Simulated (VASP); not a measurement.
Consider the following.

```
BaF2
1.0
    0.00000     3.14422     3.01845
    3.01845     0.00000     3.01845
    3.01845     3.14422     0.00000
Ba F
1 2
Direct
  0.00000   0.00000   0.00000
  0.25000   0.25000   0.25000
  0.75000   0.75000   0.75000
```

Level of theory: PBE GGA, VASP's PBE PAW potentials (set 64) (plane waves; VASP). Settings: 600 eV cut-off, 6×6×6 Γ-centred mesh, Gaussian smearing of 0.050 eV, potentials Ba_sv F.

Problem. Predict the energy per atom (σ→0), pressure.

Solution. 
* **energy per atom (σ→0)**: -5.682 eV/atom
* **pressure**: 5.01 GPa

Only differences to runs with the same potentials and settings are physical.

The compound is BaF2 in the fluorite structure. This cell was strained or had an atom moved on purpose.
